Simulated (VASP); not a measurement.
# YV2ClO5 (Pmmm) in VASP: further runs, part 2 of 2

VASP 6.6.1. The steps go on from the part before.

### 3 Single point, r2SCAN

Input file POSCAR:

```
YV2ClO5
1.0
    3.8567183200      0.0000000000      0.0000000000
    0.0000000000      3.8372456400      0.0000000000
    0.0000000000      0.0000000000      7.4179046200
Y Cl V O
1 1 2 5
Direct
    0.0000000000      0.0000000000      0.5000000000
    0.0000000000      0.0000000000      0.0000000000
    0.5000000000      0.5000000000      0.2639900000
    0.5000000000      0.5000000000      0.7360100000
    0.5000000000      0.5000000000      0.0000000000
    0.5000000000      0.0000000000      0.3137000000
    0.5000000000      0.0000000000      0.6863000000
    0.0000000000      0.5000000000      0.3127000000
    0.0000000000      0.5000000000      0.6873000000
```

Input file INCAR.step1:

```
SYSTEM = YV2ClO5
PREC = Accurate ; ENCUT = 520
ISMEAR = -1 ; SIGMA = 0.0327
LREAL = .FALSE. ; LASPH = .TRUE.
NELM = 80 ; NBANDS = 47
NELECT = 75.0 ; GGA = PE
ALGO = Normal ; EDIFF = 1E-4
LWAVE = .TRUE. ; LCHARG = .FALSE.
```

Input file INCAR.step2:

```
SYSTEM = YV2ClO5
PREC = Accurate ; ENCUT = 520
EDIFF = 1E-6 ; ISMEAR = -1
SIGMA = 0.0327 ; LREAL = .FALSE.
LASPH = .TRUE. ; NELM = 80
ALGO = Normal ; ISIF = 2
LWAVE = .FALSE. ; LCHARG = .FALSE.
METAGGA = R2SCAN ; LMIXTAU = .TRUE.
NBANDS = 47 ; NELECT = 75.0
ISTART = 1
```

Input file KPOINTS:

```
Automatic mesh
0
G
  5 5 3
  0 0 0
```

Potentials or basis: VASP PAW PBE potentials, release 64 (Y_sv, Cl, V_sv, O).

Launch:

```sh
$ cat potpaw_PBE.64/Y_sv/POTCAR potpaw_PBE.64/Cl/POTCAR potpaw_PBE.64/V_sv/POTCAR potpaw_PBE.64/O/POTCAR > POTCAR
$ cp INCAR.step1 INCAR
$ mpirun -np 1 vasp_std > vasp.out
$ cp INCAR.step2 INCAR
$ mpirun -np 1 vasp_std > vasp.out
```

OUTCAR:

```text
SYSTEM = YV2ClO5
   PREC = Accurate
   ENCUT = 520
   EDIFF = 1E-6
   ISMEAR = -1
   LREAL = .FALSE.
   LASPH = .TRUE.
   NELM = 80
   ISIF = 2
   METAGGA = R2SCAN
   NELECT = 75.0
   ISTART = 1

 ion  position               nearest neighbor table
   1  0.000  0.000  0.500-   8 2.37   9 2.37   8 2.37   9 2.37   6 2.37   7 2.37   6 2.37   7 2.37
                             3 3.23   4 3.23   3 3.23   4 3.23   3 3.23   4 3.23   3 3.23   4 3.23
   2  0.000  0.000  0.000-
   3  0.500  0.500  0.264-   6 1.95   6 1.95   5 1.96   8 1.96   8 1.96   1 3.23   1 3.23   1 3.23
                             1 3.23
   4  0.500  0.500  0.736-   7 1.95   7 1.95   5 1.96   9 1.96   9 1.96   1 3.23   1 3.23   1 3.23
[... 1115 lines left out ...]
  external PRESSURE =      81.0247331 kB  Pullay stress =       0.0000000 kB

 VOLUME and BASIS-vectors are now :
 -----------------------------------------------------------------------------
  energy-cutoff  :      520.00
  volume of cell :      109.78
      direct lattice vectors                 reciprocal lattice vectors
     3.856718320  0.000000000  0.000000000     0.259287798  0.000000000  0.000000000
     0.000000000  3.837245640  0.000000000     0.000000000  0.260603593  0.000000000
     0.000000000  0.000000000  7.417904620     0.000000000  0.000000000  0.134808959

 POSITION                                       TOTAL-FORCE (eV/Angst)
 -----------------------------------------------------------------------------------
      0.00000      0.00000      3.70895         0.000000      0.000000     -0.000000
      0.00000      0.00000      0.00000         0.000000      0.000000     -0.000000
      1.92836      1.91862      1.95825         0.000000      0.000000     -3.395066
      1.92836      1.91862      5.45965         0.000000      0.000000      3.395066
      1.92836      1.91862      0.00000         0.000000      0.000000     -0.000000
      1.92836      0.00000      2.32700         0.000000     -0.000000      0.647313
      1.92836      0.00000      5.09091         0.000000      0.000000     -0.647313
      0.00000      1.91862      2.31958         0.000000      0.000000      0.689873
      0.00000      1.91862      5.09833         0.000000     -0.000000     -0.689873
 -----------------------------------------------------------------------------------
    total drift:                                0.000000      0.000000      0.000000

  FREE ENERGIE OF THE ION-ELECTRON SYSTEM (eV)
  ---------------------------------------------------
  free  energy   TOTEN  =       -99.6857851662 eV

  energy  without entropy=      -99.6501322385  energy(sigma->0) =      -99.66795870
```

OUTCAR.step1:

```text
SYSTEM = YV2ClO5
   PREC = Accurate
   ENCUT = 520
   ISMEAR = -1
   LREAL = .FALSE.
   LASPH = .TRUE.
[... 1146 lines left out ...]
      1.92836      0.00000      5.09091         0.000000     -0.000000     -0.538206
      0.00000      1.91862      2.31958         0.000000     -0.000000      0.571900
      0.00000      1.91862      5.09833         0.000000      0.000000     -0.571900
 -----------------------------------------------------------------------------------
    total drift:                                0.000000      0.000000      0.000000

  FREE ENERGIE OF THE ION-ELECTRON SYSTEM (eV)
  ---------------------------------------------------
  free  energy   TOTEN  =       -64.2581525454 eV

  energy  without entropy=      -64.2201068129  energy(sigma->0) =      -64.23912968
```

OSZICAR.step1:

```text
N       E                     dE             d eps       ncg     rms          rms(c)
DAV:   1     0.865471567904E+03    0.86547E+03   -0.41764E+04  1716   0.165E+03
DAV:   2     0.323340211005E+01   -0.86224E+03   -0.82245E+03  1875   0.485E+02
[... 10 lines left out ...]
DAV:  13    -0.643098259093E+02   -0.25595E-01   -0.23409E-01  1854   0.191E+00    0.187E+00
DAV:  14    -0.642907730342E+02    0.19053E-01   -0.15609E-02  2023   0.751E-01    0.141E+00
DAV:  15    -0.642608036081E+02    0.29969E-01   -0.33947E-02  1977   0.741E-01    0.422E-01
DAV:  16    -0.642582780536E+02    0.25256E-02   -0.70632E-03  1826   0.277E-01    0.169E-01
DAV:  17    -0.642584693950E+02   -0.19134E-03   -0.10715E-03  1725   0.169E-01    0.141E-01
DAV:  18    -0.642582092178E+02    0.26018E-03   -0.49664E-04  1640   0.818E-02    0.101E-01
DAV:  19    -0.642581525454E+02    0.56672E-04   -0.97962E-05  1058   0.502E-02
   1 F= -.64258153E+02 E0= -.64239130E+02  d E =-.380457E-01
```

Run time: 4.7 min. Hardware: 1 thread of Intel Xeon Platinum 8488C (Sapphire Rapids), shared host; peak memory 0.29 GiB.

What came out:

```
Free energy            : -99.6858 eV
Largest force          : 3.395 eV/Å
Band gap on the k mesh : none (metal or under the smearing width)
```

Forces on the atoms (eV/Å):
```
Y    0.000  0.000  0.000
Cl   0.000  0.000  0.000
V    0.000  0.000 -3.395
V    0.000  0.000  3.395
O    0.000  0.000  0.000
O    0.000  0.000  0.647
O    0.000  0.000 -0.647
O    0.000  0.000  0.690
O    0.000  0.000 -0.690
```

Caveat: the cell carries a net charge on a neutralising background, which shifts energy and pressure; the cell is charged against a uniform background, so pressure and absolute levels hang on convention; the PAW data sets were made with another functional, which shifts forces and pressure a little; an odd number of electrons without spin polarisation forces a metal; a magnetic or distorted state may lie lower; the run has no spin polarisation; semilocal functionals often make such compounds metallic where correlation or magnetic order opens a gap, which also shifts bond lengths.

### 4 Single point, r2SCAN

POSCAR is that of step 3.

Input file INCAR.step1:

```
SYSTEM = YV2ClO5
  ALGO = Normal
  EDIFF = 1E-4
  ENCUT = 520
  GGA = PE
  ISMEAR = -1
  LASPH = .True.
  LCHARG = .False.
  LREAL = .False.
  LWAVE = .True.
  NBANDS = 47
  NELM = 100
  PREC = Accurate
  SIGMA = 0.0327
```

Input file INCAR.step2:

```
SYSTEM = YV2ClO5
  ALGO = Normal
  EDIFF = 1E-6
  ENCUT = 520
  ISIF = 2
  ISMEAR = -1
  ISTART = 1
  LASPH = .True.
  LCHARG = .True.
  LELF = .True.
  LMIXTAU = .True.
  LREAL = .False.
  LVHAR = .True.
  LWAVE = .False.
  METAGGA = R2SCAN
  NBANDS = 47
  NELM = 100
  PREC = Accurate
  SIGMA = 0.0327
```

Input file KPOINTS:

```
k-points
0
Gamma
  5 5 3
  0 0 0
```

Launch:

```sh
$ cat potpaw_PBE.64/Y_sv/POTCAR potpaw_PBE.64/Cl/POTCAR potpaw_PBE.64/V_sv/POTCAR potpaw_PBE.64/O/POTCAR > POTCAR
$ cp INCAR.step1 INCAR
$ mpirun -np 1 vasp_std > vasp.out
$ cp INCAR.step2 INCAR
$ mpirun -np 1 vasp_std > vasp.out
```

Wall time 4.6 min (1 thread of Intel Xeon Platinum 8488C (Sapphire Rapids), shared host); peak memory 0.29 GiB.

The run converged. Its results:

```yaml
Free_energy: -104.9481 eV
Pressure: -8.6 GPa
Largest_force: 3.552 eV/Å
Band_gap_on_the_k_mesh: none (metal or under the smearing width)
```

Forces on the atoms (eV/Å):
```
Y    0.000  0.000  0.000
Cl   0.000  0.000  0.000
V    0.000  0.000 -3.552
V    0.000  0.000  3.552
O    0.000  0.000  0.000
O    0.000  0.000  0.516
O    0.000  0.000 -0.516
O    0.000  0.000  0.561
O    0.000  0.000 -0.561
```

Stress tensor (GPa, compression positive):
```
 -7.28   0.00   0.00
  0.00  -6.43   0.00
  0.00   0.00 -12.08
```

Levels at points of the mesh, in eV from the Fermi level:
| k point | band 33 | band 34 | band 35 | band 36 | band 37 | band 38 | band 39 | band 40 | band 41 | band 42 |
| --- | --- | --- | --- | --- | --- | --- | --- | --- | --- | --- |
| (0.00, 0.00, 0.00) | -2.99 | -0.86 | -0.77 | -0.58 | 0.07 | 0.07 | 0.32 | 0.36 | 0.40 | 1.19 |

Caveat: the PAW data sets were made with another functional, which shifts forces and pressure a little; the run has no spin polarisation; semilocal functionals often make such compounds metallic where correlation or magnetic order opens a gap, which also shifts bond lengths.
